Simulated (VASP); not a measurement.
Computed with PBE GGA with D4 dispersion, VASP's PBE PAW potentials (set 64) (plane waves; VASP).

VASP input:

**KPOINTS**
```
k-points along high-symmetry lines
15
Line-mode
Reciprocal
  0.000000   0.000000   0.000000 ! GAMMA
  0.500000   0.000000   0.500000 ! X

  0.500000   0.000000   0.500000 ! X
  0.625000   0.250000   0.625000 ! U

  0.375000   0.375000   0.750000 ! K
  0.000000   0.000000   0.000000 ! GAMMA

  0.000000   0.000000   0.000000 ! GAMMA
  0.500000   0.500000   0.500000 ! L

  0.500000   0.500000   0.500000 ! L
  0.500000   0.250000   0.750000 ! W

  0.500000   0.250000   0.750000 ! W
  0.500000   0.000000   0.500000 ! X
```

INCAR:
```
SYSTEM=TiN
PREC=Accurate; ENCUT=520; LREAL=.FALSE.
LASPH=.TRUE.; ICHARG=11
EDIFF=1E-7; NELM=100; ALGO=Normal
LMAXMIX=4
ISMEAR=0; SIGMA=0.05
GGA=PE; IVDW=13
LWAVE=.FALSE.; LCHARG=.FALSE.; LORBIT=11
```

**POSCAR**
```
TiN
2.9800160
  0.0000000000   0.7071067821   0.7071067821
  0.7071067821   0.0000000000   0.7071067821
  0.7071067821   0.7071067821   0.0000000000
Ti N
1 1
Cartesian
  0.0000000000   0.0000000000   0.0000000000
  0.7071067821   0.7071067821   0.7071067821
```

POTCAR, in this order: Ti_sv N (PBE.64 set). Program: vasp_std. Read from the step before: CHGCAR.

The resulting files:

### OSZICAR
```
       N       E                     dE             d eps       ncg     rms          rms(c)
DAV:   1     0.135508512306E+03    0.13551E+03   -0.91304E+03  2160   0.172E+03
DAV:   2    -0.646433183568E+01   -0.14197E+03   -0.13637E+03  2268   0.414E+02
DAV:   3    -0.168686541820E+02   -0.10404E+02   -0.99729E+01  2964   0.107E+02
DAV:   4    -0.173130406166E+02   -0.44439E+00   -0.43802E+00  2860   0.186E+01
DAV:   5    -0.173245062495E+02   -0.11466E-01   -0.11424E-01  2876   0.266E+00
DAV:   6    -0.173247505424E+02   -0.24429E-03   -0.24424E-03  2812   0.316E-01
DAV:   7    -0.173247536089E+02   -0.30665E-05   -0.30678E-05  2944   0.324E-02
DAV:   8    -0.173247536519E+02   -0.43049E-07   -0.41501E-07  2160   0.334E-03
   1 F= -.17979141E+02 E0= -.17977500E+02  d E =-.328203E-02
```

### OUTCAR
```
 val. band max:       11.1040536609   @ k =   0.0268   0.0268   0.0536

 cond. band min:      11.1263243625   @ k =   0.0357   0.0357   0.0357



 k-point     1 :       0.0000    0.0000    0.0000
  band No.  band energies     occupation
      1     -46.1296      2.00000
      2     -22.0945      2.00000
      3     -22.0945      2.00000
      4     -22.0945      2.00000
      5      -5.5089      2.00000
      6       9.6436      2.00000
      7       9.6436      2.00000
      8       9.6436      2.00000
      9      11.0818      1.52010
     10      11.0818      1.52010
     11      11.0818      1.52010
     12      12.3091      0.00000

 k-point     2 :       0.0357    0.0000    0.0357
  band No.  band energies     occupation
      1     -46.1279      2.00000
      2     -22.1032      2.00000
      3     -22.0972      2.00000
      4     -22.0972      2.00000
      5      -5.4745      2.00000
      6       9.3255      2.00000
      7       9.5385      2.00000
      8       9.5385      2.00000
      9      11.0408      1.93809
     10      11.2253      0.00081
     11      11.2253      0.00081
     12      12.3217      0.00000

 k-point     3 :       0.0714    0.0000    0.0714
  band No.  band energies     occupation
      1     -46.1227      2.00000
      2     -22.1286      2.00000
      3     -22.1054      2.00000
      4     -22.1054      2.00000
      5      -5.3744      2.00000
      6       8.6338      2.00000
      7       9.3084      2.00000
      8       9.3084      2.00000
      9      10.9219      2.00000
     10      11.5676      0.00000
     11      11.5676      0.00000
     12      12.3589      0.00000

 k-point     4 :       0.1071    0.0000    0.1071
  band No.  band energies     occupation
      1     -46.1144      2.00000
      2     -22.1686      2.00000
      3     -22.1184      2.00000
      4     -22.1184      2.00000
      5      -5.2173      2.00000
      6       7.8529      2.00000
      7       9.0570      2.00000
...
```

The density is held fixed in this step, so its total energy and stress have no physical meaning.

The compound is TiN in the rock salt structure. It was relaxed first. The electron count is odd and the run is not spin-polarised, which forces a metal.
